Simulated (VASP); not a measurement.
# TiCl2 (Fm-3m) in VASP: settings compared

The runs below take TiCl2 through single point, with PBEsol, r2SCAN.

All numbers are computed with VASP 6.6.1; they aren't measurements. Logs are shortened: lines on timing, memory, paths and dates and some standing lists are left out, and cuts for length are marked.

## (1) The cell of the first run

Symmetry: Fm-3m, No. 225, cubic system. Conventional cell: a = 6.315 Å, b = 6.315 Å, c = 6.315 Å, α = 90.00°, β = 90.00°, γ = 90.00°. Ti (site symmetry m-3m) has 8 Cl at 2.73 Å within 3.6 Å. Within 3.6 Å of Cl (site symmetry -43m) lie 4 Ti at 2.73 Å and 6 Cl at 3.16 Å.

## (2) Single point, PBEsol, collinear spin, ferromagnetic start

Input file INCAR:

```
SYSTEM = TiCl2
ALGO = Normal
EDIFF = 1E-6
ENCUT = 520
GGA = PS
ISIF = 2
ISMEAR = 0
ISPIN = 2
LASPH = .TRUE.
LCHARG = .TRUE.
LELF = .TRUE.
LMAXMIX = 4
LORBIT = 11
LREAL = .FALSE.
LVHAR = .TRUE.
LWAVE = .FALSE.
MAGMOM = 1 0 0
NBANDS = 24
NELM = 150
PREC = Accurate
SIGMA = 0.02
```

Input file KPOINTS:

```
k-points
0
G
  8 8 8
  0 0 0
```

Input file POSCAR:

```
TiCl2
1.0
    0.0000000000      3.1572502763      3.1572502763
    3.1572502763      0.0000000000      3.1572502763
    3.1572502763      3.1572502763      0.0000000000
Ti Cl
1 2
Direct
    0.0000000000      0.0000000000      0.0000000000
    0.2500000000      0.2500000000      0.2500000000
    0.7500000000      0.7500000000      0.7500000000
```

Potentials or basis: VASP PAW PBE potentials, release 64 (Ti_sv, Cl).

Started as:

```bash
$ cat potpaw_PBE.64/Ti_sv/POTCAR potpaw_PBE.64/Cl/POTCAR > POTCAR
$ mpirun -np 1 vasp_std > vasp.out
```

OUTCAR:

```text
SYSTEM = TiCl2
   EDIFF = 1E-6
   ENCUT = 520
   GGA = PS
   ISIF = 2
   ISMEAR = 0
   ISPIN = 2
   LASPH = .TRUE.
   LORBIT = 11
   LREAL = .FALSE.
   NELM = 150
   PREC = Accurate

 ion  position               nearest neighbor table
   1  0.000  0.000  0.000-   3 2.73   3 2.73   3 2.73   2 2.73   2 2.73   2 2.73   3 2.73   2 2.73

   2  0.250  0.250  0.250-   1 2.73   1 2.73   1 2.73   1 2.73
   3  0.750  0.750  0.750-   1 2.73   1 2.73   1 2.73   1 2.73

  LATTYP: Found a face centered cubic cell.
 ALAT       =     6.3145005526

  Lattice vectors:

 A1 = (   0.0000000000,   3.1572502763,   3.1572502763)
 A2 = (   3.1572502763,   0.0000000000,   3.1572502763)
 A3 = (   3.1572502763,   3.1572502763,   0.0000000000)

Analysis of symmetry for initial positions (statically):
=====================================================================
 Subroutine PRICEL returns:
 Original cell was already a primitive cell.

 Routine SETGRP: Setting up the symmetry group for a
 face centered cubic supercell.

 Subroutine GETGRP returns: Found 48 space group operations
 (whereof 48 operations were pure point group operations)
 out of a pool of 48 trial point group operations.

The static configuration has the point symmetry O_h .

Analysis of symmetry for dynamics (positions and initial velocities):
=====================================================================
 Subroutine PRICEL returns:
 Original cell was already a primitive cell.

 Routine SETGRP: Setting up the symmetry group for a
 face centered cubic supercell.

 Subroutine GETGRP returns: Found 48 space group operations
 (whereof 48 operations were pure point group operations)
 out of a pool of 48 trial point group operations.

The dynamic configuration has the point symmetry O_h .

Analysis of structural, dynamic, and magnetic symmetry:
=====================================================================
 Subroutine PRICEL returns:
 Original cell was already a primitive cell.

 Routine SETGRP: Setting up the symmetry group for a
 face centered cubic supercell.

 Subroutine GETGRP returns: Found 48 space group operations
 (whereof 48 operations were pure point group operations)
 out of a pool of 48 trial point group operations.

The overall configuration has the point symmetry O_h .

 Subroutine INISYM returns: Found 48 space group operations
 (whereof 48 operations are pure point group operations),
 and found     1 'primitive' translations

----------------------------------------------------------------------------------------

                                     Primitive cell

  volume of cell :      62.9444

  direct lattice vectors                    reciprocal lattice vectors
     0.000000000  3.157250276  3.157250276    -0.158365652  0.158365652  0.158365652
     3.157250276  0.000000000  3.157250276     0.158365652 -0.158365652  0.158365652
     3.157250276  3.157250276  0.000000000     0.158365652  0.158365652 -0.158365652

  length of vectors
     4.465026161  4.465026161  4.465026161     0.274297356  0.274297356  0.274297356

  position of ions in fractional coordinates (direct lattice)
     0.000000000  0.000000000  0.000000000
     0.250000000  0.250000000  0.250000000
     0.750000000  0.750000000  0.750000000

  ion indices of the primitive-cell ions
   primitive index   ion index
                 1           1
                 2           2
                 3           3

----------------------------------------------------------------------------------------

 KPOINTS: k-points

Automatic generation of k-mesh.
 Grid dimensions read from file:
 generate k-points for:    8    8    8

 Generating k-lattice:

  Cartesian coordinates                     Fractional coordinates (reciprocal lattice)
    -0.019795707  0.019795707  0.019795707     0.125000000  0.000000000  0.000000000
     0.019795707 -0.019795707  0.019795707     0.000000000  0.125000000  0.000000000
     0.019795707  0.019795707 -0.019795707     0.000000000  0.000000000  0.125000000

  Length of vectors
     0.034287170  0.034287170  0.034287170

  Shift w.r.t. Gamma in fractional coordinates (k-lattice)
     0.000000000  0.000000000  0.000000000

 Subroutine IBZKPT returns following result:
 ===========================================

 Found     29 irreducible k-points:

 Following reciprocal coordinates:
            Coordinates               Weight
  0.000000  0.000000  0.000000      1.000000
  0.125000  0.000000  0.000000      8.000000
  0.250000  0.000000  0.000000      8.000000
  0.375000  0.000000  0.000000      8.000000
  0.500000  0.000000  0.000000      4.000000
  0.125000  0.125000  0.000000      6.000000
[... 16 lines left out ...]
  0.500000  0.250000  0.125000     48.000000
 -0.375000  0.250000  0.125000     24.000000
 [... further k-points ...]
   k-points           NKPTS =     29   k-points in BZ     NKDIM =     29   number of bands    NBANDS=     24
[... 30 lines left out ...]
   EMIN   =  10.00;   EMAX   =-10.00  energy-range for DOS
   EFERMI =   0.00;   METHOD = LEGACY
   ISMEAR =     0;   SIGMA  =   0.02  broadening in eV -4-tet -1-fermi 0-gaus
   EFERMI_NEDOS =   21; number of points for ismear=-14 and -15
   IALGO  =     38    algorithm
   IMIX   =      4    mixing-type and parameters
     AMIX     =   0.40;   BMIX     =  1.00
     AMIX_MAG =   1.60;   BMIX_MAG =  1.00
  volume/ion in A,a.u.               =      20.98       141.59
  Fermi-wavevector in a.u.,A,eV,Ry     =   1.219215  2.303982 20.224857  1.486485
  Thomas-Fermi vector in A             =   2.354475
   LORBIT       =     11    0 simple, 1 ext, 2 COOP (PROOUT), +10 PAW based schemes
   GGA     = PS    functional components
   LHFCALC =     F    Hartree Fock is set to
   AEXX    =    0.0000 exact exchange contribution
   IVDW    =     0    specifies the selected vdW correction
   LEPSILON=     F    determine dielectric tensor
   LRPA    =     F    only Hartree local field effects (RPA)
 spin polarized calculation
 Gauss-broadening in eV      SIGMA  =   0.02
  energy-cutoff  :      520.00
  volume of cell :       62.94
 maximum number of plane-waves:      1719
 NGX is ok and might be reduce to    36
   NGX = 17   NGY = 17   NGZ = 17

 number of electron      25.9999999 magnetization       1.9998631

 Free energy of the ion-electron system (eV)
  ---------------------------------------------------
  ext. energy  EPLUGINS =         0.00000000
  ---------------------------------------------------
  free energy    TOTEN  =       -15.82867839 eV

  energy without entropy =      -15.82867839  energy(sigma->0) =      -15.82867839

 E-fermi :   5.6905     XC(G=0):  -9.7547

 val. band max:        5.5888631226   @ k =   0.5000   0.5000   0.0000
 cond. band min:       6.3486170579   @ k =   0.5000   0.5000   0.0000
 fundamental gap:      0.7597539353
 Fermi energy:         5.6904791062

 spin component 1

 k-point     1 :       0.0000    0.0000    0.0000
  band No.  band energies     occupation
      1     -52.0481      1.00000
      2     -28.4377      1.00000
      3     -28.4377      1.00000
      4     -28.4377      1.00000
      5     -11.8684      1.00000
      6      -9.9660      1.00000
[... 16 lines left out ...]
     23      13.4353      0.00000
     24      15.5271      0.00000
[... 598 lines left out ...]
      2     -28.4467      1.00000
      3     -28.4420      1.00000
      4     -28.4399      1.00000
      5     -10.9185      1.00000
      6     -10.8679      1.00000
[... 16 lines left out ...]
     23      15.3568      0.00000
     24      15.5480      0.00000

 [... further k-points ...]

 spin component 2

 k-point     1 :       0.0000    0.0000    0.0000
  band No.  band energies     occupation
      1     -50.5049      1.00000
      2     -26.8911      1.00000
      3     -26.8911      1.00000
      4     -26.8911      1.00000
      5     -11.8506      1.00000
      6     -10.0069      1.00000
[... 16 lines left out ...]
     23      14.0745      0.00000
     24      16.1175      0.00000
[... 598 lines left out ...]
      2     -26.9018      1.00000
      3     -26.8962      1.00000
      4     -26.8936      1.00000
      5     -10.9316      1.00000
      6     -10.8837      1.00000
[... 16 lines left out ...]
     23      15.7199      0.00000
     24      15.7515      0.00000

 [... further k-points ...]

------------------------ aborting loop because EDIFF is reached ----------------------------------------

  FORCE on cell =-STRESS in cart. coord.  units (eV):
  Direction    XX          YY          ZZ          XY          YZ          ZX
  --------------------------------------------------------------------------------------
  -------------------------------------------------------------------------------------
  Total       -1.9611932     -1.9611932     -1.9611932     -0.0000000      0.0000000     -0.0000000
  in kB      -49.9199275    -49.9199275    -49.9199275     -0.0000000      0.0000000     -0.0000000
  external PRESSURE =     -49.9199275 kB  Pullay stress =       0.0000000 kB

 VOLUME and BASIS-vectors are now :
 -----------------------------------------------------------------------------
  energy-cutoff  :      520.00
  volume of cell :       62.94
      direct lattice vectors                 reciprocal lattice vectors
     0.000000000  3.157250276  3.157250276    -0.158365652  0.158365652  0.158365652
     3.157250276  0.000000000  3.157250276     0.158365652 -0.158365652  0.158365652
     3.157250276  3.157250276  0.000000000     0.158365652  0.158365652 -0.158365652

 POSITION                                       TOTAL-FORCE (eV/Angst)
 -----------------------------------------------------------------------------------
      0.00000      0.00000      0.00000         0.000000      0.000000      0.000000
      1.57863      1.57863      1.57863         0.000000      0.000000      0.000000
      4.73588      4.73588      4.73588        -0.000000     -0.000000     -0.000000
 -----------------------------------------------------------------------------------
    total drift:                               -0.000000      0.000000      0.000000

  FREE ENERGIE OF THE ION-ELECTRON SYSTEM (eV)
  ---------------------------------------------------
  free  energy   TOTEN  =       -15.8286783894 eV

  energy  without entropy=      -15.8286783894  energy(sigma->0) =      -15.82867839

 total charge

# of ion       s       p       d       tot
------------------------------------------
    1        2.090   6.021   1.944  10.055
    2        1.588   3.504   0.000   5.092
    3        1.588   3.504   0.000   5.092
--------------------------------------------------
tot          5.266  13.029   1.944  20.238

 magnetization (x)

# of ion       s       p       d       tot
------------------------------------------
    1        0.019   0.012   1.602   1.633
    2       -0.002  -0.042   0.000  -0.044
    3       -0.002  -0.042   0.000  -0.044
--------------------------------------------------
tot          0.015  -0.072   1.602   1.545
```

Wall time 60 s (1 thread of Intel Xeon Platinum 8488C (Sapphire Rapids), shared host); peak memory 0.27 GiB.

Results:

```yaml
Free_energy: -15.8287 eV
Pressure: -5.0 GPa
Band_gap_on_the_k_mesh: 0.76 eV, direct
Net_moment: 2.00 μB per cell
Site_moments: Ti +1.63; Cl -0.04 μB
Valence_electrons_inside_the_program's_atomic_spheres: Ti 10.05; Cl 5.09
```

Levels at points of the mesh, in eV from the valence-band top:
Spin up:
| k point | band 12 | band 13 | band 14 | band 15 | band 16 | band 17 |
| --- | --- | --- | --- | --- | --- | --- |
| (0.00, 0.00, 0.00) | -3.47 | -0.48 | -0.48 | 1.96 | 1.96 | 1.96 |
| (0.50, 0.00, 0.00) | -4.84 | -0.17 | -0.17 | 0.78 | 1.67 | 1.67 |
| (0.50, 0.50, 0.00) | -2.67 | -0.52 | 0.00 | 0.76 | 1.27 | 1.27 |
Spin down:
| k point | band 9 | band 10 | band 11 | band 12 | band 13 | band 14 | band 15 | band 16 |
| --- | --- | --- | --- | --- | --- | --- | --- | --- |
| (0.00, 0.00, 0.00) | -6.00 | -3.46 | -3.46 | -3.46 | 1.49 | 1.49 | 2.67 | 2.86 |
| (0.50, 0.00, 0.00) | -5.23 | -5.04 | -4.79 | -4.79 | 1.66 | 1.66 | 1.74 | 2.85 |
| (0.50, 0.50, 0.00) | -6.16 | -3.45 | -3.45 | -2.70 | 1.15 | 1.71 | 2.12 | 2.12 |

Caveat: the PAW data sets were made with another functional, which shifts forces and pressure a little. A k mesh can miss the band edges.

## (3) Single point, PBEsol, collinear spin, ferromagnetic start

This run uses another cell than the first one, of 22.51 Å³/atom, 1.073 times its volume.

Input file INCAR:

```
PREC = Accurate
ENCUT = 520
EDIFF = 1E-6
ISMEAR = 0
SIGMA = 0.02
LREAL = F
LASPH = T
NELM = 150
ALGO = Normal
ISIF = 2
LWAVE = F
LCHARG = F
ISPIN = 2
MAGMOM = 1 0 0
LORBIT = 11
LMAXMIX = 4
GGA = PS
NBANDS = 24
```

Input file KPOINTS:

```
regular mesh
0
Gamma
  8 8 8
```

Input file POSCAR:

```
TiCl2
1.0
    0.0000000000      3.2320056947      3.2320056947
    3.2320056947      0.0000000000      3.2320056947
    3.2320056947      3.2320056947      0.0000000000
Ti Cl
1 2
Direct
    0.0000000000      0.0000000000      0.0000000000
    0.2500000000      0.2500000000      0.2500000000
    0.7500000000      0.7500000000      0.7500000000
```

Potentials or basis: VASP PAW PBE potentials, release 64 (Ti_sv, Cl).

Started as:

```bash
$ cat potpaw_PBE.64/Ti_sv/POTCAR potpaw_PBE.64/Cl/POTCAR > POTCAR
$ mpirun -np 1 vasp_std > vasp.out
```

Wall time 57 s (1 thread of Intel Xeon Platinum 8488C (Sapphire Rapids), shared host); peak memory 0.27 GiB.

It converged, with:

```
Free energy                                           : -15.6508 eV
Pressure                                              : -7.4 GPa
Band gap on the k mesh                                : 0.71 eV, indirect (the least direct gap lies 0.5 meV higher)
Net moment                                            : 2.00 μB per cell
Site moments                                          : Ti +1.65; Cl -0.04 μB
Valence electrons inside the program's atomic spheres : Ti 10.01; Cl 5.08
```

Levels at points of the mesh, in eV from the valence-band top:
Spin up:
| k point | band 10 | band 11 | band 12 | band 13 | band 14 | band 15 | band 16 | band 17 | band 18 | band 19 |
| --- | --- | --- | --- | --- | --- | --- | --- | --- | --- | --- |
| (0.00, 0.00, 0.00) | -3.32 | -3.32 | -3.32 | -0.39 | -0.39 | 1.69 | 1.80 | 1.80 | 1.80 | 4.36 |
| (0.50, 0.00, 0.00) | -4.81 | -4.55 | -4.55 | -0.13 | -0.13 | 0.74 | 1.54 | 1.54 | 4.57 | 5.27 |
| (0.50, 0.50, 0.00) | -3.36 | -3.36 | -2.60 | -0.41 | 0.00 | 0.71 | 1.19 | 1.19 | 3.69 | 5.02 |
Spin down:
| k point | band 8 | band 9 | band 10 | band 11 | band 12 | band 13 | band 14 | band 15 | band 16 | band 17 |
| --- | --- | --- | --- | --- | --- | --- | --- | --- | --- | --- |
| (0.00, 0.00, 0.00) | -5.59 | -5.59 | -3.32 | -3.32 | -3.32 | 1.65 | 1.65 | 2.41 | 2.71 | 2.71 |
| (0.50, 0.00, 0.00) | -4.88 | -4.88 | -4.75 | -4.51 | -4.51 | 1.71 | 1.74 | 1.74 | 2.73 | 2.73 |
| (0.50, 0.50, 0.00) | -5.76 | -5.76 | -3.28 | -3.28 | -2.63 | 1.34 | 1.67 | 2.07 | 2.07 | 2.29 |

Caveat: the PAW data sets were made with another functional, which shifts forces and pressure a little.

## (4) Single point, r2SCAN, collinear spin, antiferromagnetic start

Input file POSCAR:

```
TiCl2
1.0
    0.0000000000      3.0585208701      3.0585208701
    3.0585208701      0.0000000000      3.0585208701
    6.1170417403      6.1170417403      0.0000000000
Ti Cl
2 4
Direct
    0.0000000000      1.0000000000      1.0000000000
    0.0000000000      1.0000000000      0.5000000000
    0.2500000000      0.2500000000      0.1250000000
    0.7500000000      0.7500000000      0.3750000000
    0.2500000000      0.2500000000      0.6250000000
    0.7500000000      0.7500000000      0.8750000000
```

Input file INCAR.step1:

```
SYSTEM = TiCl2
PREC = Accurate ; ENCUT = 520
ISMEAR = 0 ; SIGMA = 0.02
LREAL = .False. ; LASPH = .True.
NELM = 150 ; ISPIN = 2
MAGMOM = 1 -1 0 0 0 0 ; LMAXMIX = 4
NBANDS = 39 ; GGA = PE
ALGO = Normal ; EDIFF = 1E-4
LWAVE = .True. ; LCHARG = .False.
```

Input file INCAR.step2:

```
SYSTEM = TiCl2
PREC = Accurate ; ENCUT = 520
EDIFF = 1E-6 ; ISMEAR = 0
SIGMA = 0.02 ; LREAL = .False.
LASPH = .True. ; NELM = 150
ALGO = Normal ; ISIF = 2
LWAVE = .False. ; LCHARG = .False.
ISPIN = 2 ; MAGMOM = 1 -1 0 0 0 0
LORBIT = 11 ; LMAXMIX = 4
METAGGA = R2SCAN ; LMIXTAU = .True.
NBANDS = 39 ; ISTART = 1
```

Input file KPOINTS:

```
Automatic mesh
0
Gamma
  8 8 4
  0 0 0
```

Started as:

```bash
$ cat potpaw_PBE.64/Ti_sv/POTCAR potpaw_PBE.64/Cl/POTCAR > POTCAR
$ cp INCAR.step1 INCAR
$ mpirun -np 1 vasp_std > vasp.out
$ cp INCAR.step2 INCAR
$ mpirun -np 1 vasp_std > vasp.out
```

Wall time 17 min (1 thread of Intel Xeon 6975P-C (Granite Rapids), shared host); peak memory 0.45 GiB.

It converged, with:

```
Free energy                                           : -59.5842 eV
Pressure                                              : 5.2 GPa
Band gap on the k mesh                                : 1.96 eV
Net moment                                            : 0.00 μB per cell
Site moments                                          : Ti +1.62, -1.62; Cl -0.01, +0.01 μB
Valence electrons inside the program's atomic spheres : Ti 10.10; Cl 5.23
```

Stress tensor (GPa, compression positive):
```
 5.21  0.07 -0.07
 0.07  5.21 -0.07
-0.07 -0.07  5.21
```

Levels at points of the mesh, in eV from the valence-band top:
Spin up:
```
           k point  band 22  band 23  band 24  band 25  band 26  band 27  band 28  band 29  band 30  band 31
(0.00, 0.00, 0.00)    -3.43    -3.43    -3.43    -0.32    -0.32     2.22     2.31     2.31     3.31     3.31
(0.50, 0.00, 0.00)    -3.45    -3.45    -2.52    -0.28    -0.05     1.96     2.08     2.40     2.45     2.97
(0.00, 0.00, 0.50)    -4.17    -4.10    -4.10    -0.18    -0.18     2.18     2.67     2.67     2.80     2.89
(0.50, 0.00, 0.50)    -3.88    -3.51    -3.48    -0.14    -0.07     2.01     2.40     2.43     2.52     2.84
```
Spin down:
```
           k point  band 24  band 25  band 26  band 27  band 28  band 29
(0.00, 0.00, 0.00)    -3.43    -0.32    -0.32     2.22     2.31     2.31
(0.50, 0.00, 0.00)    -2.52    -0.28    -0.05     1.96     2.08     2.40
(0.00, 0.00, 0.50)    -4.10    -0.18    -0.18     2.18     2.67     2.67
(0.50, 0.00, 0.50)    -3.48    -0.14    -0.07     2.01     2.40     2.43
```

Caveat: the PAW data sets were made with another functional, which shifts forces and pressure a little. A k mesh can miss the band edges.

## (5) Overview

| level | spin | cell | k mesh | gap on the mesh (eV) | pressure (GPa) | moment (μB) |
| --- | --- | --- | --- | --- | --- | --- |
| PBEsol | collinear, ferromagnetic start | a = 4.465 Å, angles 60.0°, 3 atoms | 8 × 8 × 8 | 0.76 | -5.0 | 2.00 |
| PBEsol | collinear, ferromagnetic start | a = 4.571 Å, angles 60.0°, 3 atoms | 8 × 8 × 8 | 0.71 | -7.4 | 2.00 |
| r2SCAN | collinear, antiferromagnetic start | a = 4.325, b = 4.325, c = 8.651 Å, angles 60.0°, 6 atoms | 8 × 8 × 4 | 1.96 | 5.2 | 0.00 |

Alike in all rows: task single point; potentials or basis VASP PAW PBE potentials, release 64 (Ti_sv, Cl); cutoff (eV) 520; smearing gaussian 0.02 eV.

Caveats: the PAW data sets were made with another functional, which shifts forces and pressure a little.

Total energies depend on the potentials used, so only differences within one code and one set of settings carry meaning.
